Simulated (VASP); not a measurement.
VASP 6.6.1 run: RbPbCl₃

INCAR

```
PREC = Accurate
NELM = 120
LASPH = .TRUE.
ISPIN = 2
LCHARG = .FALSE.
NSW = 0
SIGMA = 0.02
LWAVE = .FALSE.
NBANDS = 30
ISMEAR = -1
LREAL = .FALSE.
EDIFF = 1E-7
MAGMOM = 0.5 0.5 0.5 0.5 -0.5
ISYM = 1
GGA = PE
ISIF = 2
IBRION = -1
ENCUT = 520
```

KPOINTS

```
KPOINTS created by Atomic Simulation Environment
0
Gamma
4 4 4
0 0 0
```

POSCAR

```
Rb Pb Cl
 1.0000000000000000
     5.6296732772000002    0.0000000000000000    0.0000000000000000
     0.0000000000000000    5.6296732772000002    0.0000000000000000
     0.0000000000000000    0.0000000000000000    5.6296732772000002
 Rb  Pb  Cl
   1   1   3
Cartesian
  0.0000000000000000  0.0000000000000000  0.0000000000000000
  2.8148366386000001  2.8148366386000001  2.8148366386000001
  2.8148366386000001  2.8148366386000001  0.0000000000000000
  2.8148366386000001  0.0000000000000000  2.8148366386000001
  0.0000000000000000  2.8148366386000001  2.8148366386000001
```

The recommended PBE PAW datasets give the neutral cell 44 valence electrons.

Command

```
mpirun -np 1 vasp_std
```

Problem. How does this run end, and what does it give?

Solution. It converged. Results: pressure 1.1 GPa; magnetic moment of the cell 0.00 μB.

OSZICAR

```
N       E                     dE             d eps       ncg     rms          rms(c)
DAV:   1     0.403580371484E+03    0.40358E+03   -0.19087E+04  2160   0.132E+03
DAV:   2     0.289574107417E+02   -0.37462E+03   -0.35692E+03  2552   0.316E+02
DAV:   3    -0.160602838391E+02   -0.45018E+02   -0.44389E+02  2728   0.118E+02
DAV:   4    -0.179507634749E+02   -0.18905E+01   -0.18845E+01  3410   0.291E+01
DAV:   5    -0.180070396112E+02   -0.56276E-01   -0.56259E-01  3030   0.347E+00    0.659E+00
DAV:   6    -0.173168048872E+02    0.69023E+00   -0.16314E+00  3136   0.130E+01    0.359E+00
DAV:   7    -0.173021134276E+02    0.14691E-01   -0.62036E-01  3200   0.433E+00    0.220E+00
DAV:   8    -0.173125932871E+02   -0.10480E-01   -0.53883E-02  2762   0.148E+00    0.117E+00
DAV:   9    -0.173156706086E+02   -0.30773E-02   -0.12310E-02  2642   0.886E-01    0.370E-01
DAV:  10    -0.173162630865E+02   -0.59248E-03   -0.20234E-03  3114   0.301E-01    0.152E-01
DAV:  11    -0.173164931427E+02   -0.23006E-03   -0.62932E-04  2774   0.159E-01    0.799E-02
DAV:  12    -0.173166539905E+02   -0.16085E-03   -0.36603E-04  2728   0.113E-01    0.422E-02
DAV:  13    -0.173166580887E+02   -0.40983E-05   -0.53938E-05  3410   0.538E-02    0.139E-02
DAV:  14    -0.173166591107E+02   -0.10220E-05   -0.94428E-06  3246   0.268E-02    0.774E-03
DAV:  15    -0.173166603629E+02   -0.12523E-05   -0.19295E-06  2804   0.886E-03    0.277E-03
DAV:  16    -0.173166607314E+02   -0.36849E-06   -0.36976E-07  2400   0.467E-03    0.109E-03
DAV:  17    -0.173166608306E+02   -0.99204E-07   -0.58706E-08  1956   0.236E-03
   1 F= -.17316661E+02 E0= -.17316661E+02  d E =-.718555E-11  mag=     0.0000
```

On sound settings PBE gives a gap of 2.03 eV on its mesh and a pressure of 1.1 GPa for the intended cell.

Time and hardware: the VASP run behind this (5 atoms in its input) took 3.3 min of wall time on one MPI rank of Intel Xeon Platinum 8488C. The host was shared, so the time is rough.
